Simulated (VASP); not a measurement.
Computed with PBEsol GGA, VASP's PBE PAW potentials (set 64) (plane waves; VASP).

The input files of a VASP run:

**INCAR**
```
ALGO=Normal
EDIFF=1E-6
ENCUT=400
GGA=PS
ISIF=2
ISMEAR=1
LASPH=T
LCHARG=F
LMAXMIX=6
LREAL=F
LWAVE=F
NELM=100
PREC=Accurate
SIGMA=0.1
SYSTEM=Cu3Au
```

### POSCAR
```
Cu3Au
1.0
  3.8250000000   0.0000000000   0.0000000000
  0.0000000000   3.8250000000   0.0000000000
  0.0000000000   0.0000000000   3.8250000000
Cu Au
3 1
Direct
  0.0000000000   0.5000000000   0.5000000000
  0.5000000000   0.0000000000   0.5000000000
  0.5000000000   0.5000000000   0.0000000000
  0.0000000000   0.0000000000   0.0000000000
```

File KPOINTS:
```
Automatic
0
Gamma
  7 7 7
```

POTCAR, in this order: Cu Au (PBE.64 set). Program: vasp_std.

What VASP printed:

File OSZICAR:
```
       N       E                     dE             d eps       ncg     rms          rms(c)
DAV:   1     0.325961285295E+03    0.32596E+03   -0.17317E+04  1072   0.222E+03
DAV:   2     0.117441787284E+02   -0.31422E+03   -0.30609E+03  1046   0.405E+02
DAV:   3    -0.189089211655E+02   -0.30653E+02   -0.29288E+02  1332   0.164E+02
DAV:   4    -0.200059362464E+02   -0.10970E+01   -0.10830E+01  1462   0.327E+01
DAV:   5    -0.200199000764E+02   -0.13964E-01   -0.13952E-01  1510   0.317E+00    0.159E+01
DAV:   6    -0.185573431888E+02    0.14626E+01   -0.36231E+01  1212   0.134E+02    0.876E+00
DAV:   7    -0.168603993777E+02    0.16969E+01   -0.93151E+00  1268   0.994E+01    0.430E+00
DAV:   8    -0.168883723757E+02   -0.27973E-01   -0.66386E-01  1298   0.761E+00    0.307E+00
DAV:   9    -0.168975976174E+02   -0.92252E-02   -0.38185E-01  1612   0.145E+01    0.204E+00
DAV:  10    -0.168582343172E+02    0.39363E-01   -0.19512E-01  1656   0.121E+01    0.203E-01
DAV:  11    -0.168592276704E+02   -0.99335E-03   -0.18031E-02  1560   0.171E+00    0.220E-01
DAV:  12    -0.168590731379E+02    0.15453E-03   -0.35586E-04  1602   0.254E-01    0.879E-02
DAV:  13    -0.168590274411E+02    0.45697E-04   -0.20674E-04  1432   0.140E-01    0.225E-02
DAV:  14    -0.168590273086E+02    0.13241E-06   -0.13800E-05  1118   0.382E-02    0.128E-02
DAV:  15    -0.168590271963E+02    0.11236E-06   -0.33545E-07   574   0.107E-02
   1 F= -.16859027E+02 E0= -.16858239E+02  d E =-.236419E-02
```

File OUTCAR:
```
------------------------ aborting loop because EDIFF is reached ----------------------------------------
  FORCE on cell =-STRESS in cart. coord.  units (eV):
  Direction    XX          YY          ZZ          XY          YZ          ZX
  --------------------------------------------------------------------------------------
  Total       -4.2733973     -4.2733973     -4.2733973      0.0000000      0.0000000      0.0000000
  in kB     -122.3459337   -122.3459337   -122.3459337      0.0000000      0.0000000      0.0000000
  external PRESSURE =    -122.3459337 kB  Pullay stress =       0.0000000 kB
  volume of cell :       55.96
      direct lattice vectors                 reciprocal lattice vectors
     3.825000000  0.000000000  0.000000000     0.261437908  0.000000000  0.000000000
     0.000000000  3.825000000  0.000000000     0.000000000  0.261437908  0.000000000
     0.000000000  0.000000000  3.825000000     0.000000000  0.000000000  0.261437908
  FREE ENERGIE OF THE ION-ELECTRON SYSTEM (eV)
  ---------------------------------------------------
  free  energy   TOTEN  =       -16.8590271963 eV

  energy  without entropy=      -16.8566630058  energy(sigma->0) =      -16.85823913
```
(Selected blocks of OUTCAR.)

The compound is Cu3Au in the L1_2 structure. The cell was not relaxed at this level. The run is one of a series of settings (GGA = PS against the base run), some of them coarse on purpose.
